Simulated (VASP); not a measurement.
Here is the system:

```yaml
crystal:
  lattice:
    - [1.77745, -3.07864, 0.00000]
    - [1.77745, 3.07864, 0.00000]
    - [0.00000, 0.00000, 6.31682]
  atoms:
    - { symbol: Ti, position: [0.00000, 0.00000, 0.00000] }
    - { symbol: Se, position: [0.33333, 0.66667, 0.24120] }
    - { symbol: Se, position: [0.66667, 0.33333, 0.75880] }
```

Calculation: r2SCAN meta-GGA, VASP's PBE PAW potentials (set 64) (plane waves; VASP). Numerical set-up: 520 eV cut-off, 11×11×6 Γ-centred mesh, tetrahedra with Blöchl corrections, potentials Ti_sv Se.

### Question
What does the run give for the energy per atom (σ→0), band gap (over mesh and band path) with the smallest direct gap where there is one?

### Answer

| Quantity | Value |
|---|---|
| band gap (over mesh and band path) | none (metal, semimetal or under 0.01 eV) |
| energy per atom (σ→0) | -15.164 eV/atom |

Only differences to runs with the same potentials and settings are physical.

The compound is TiSe2 in the 1T layered structure. It was relaxed first, which changed the volume by +6 %.
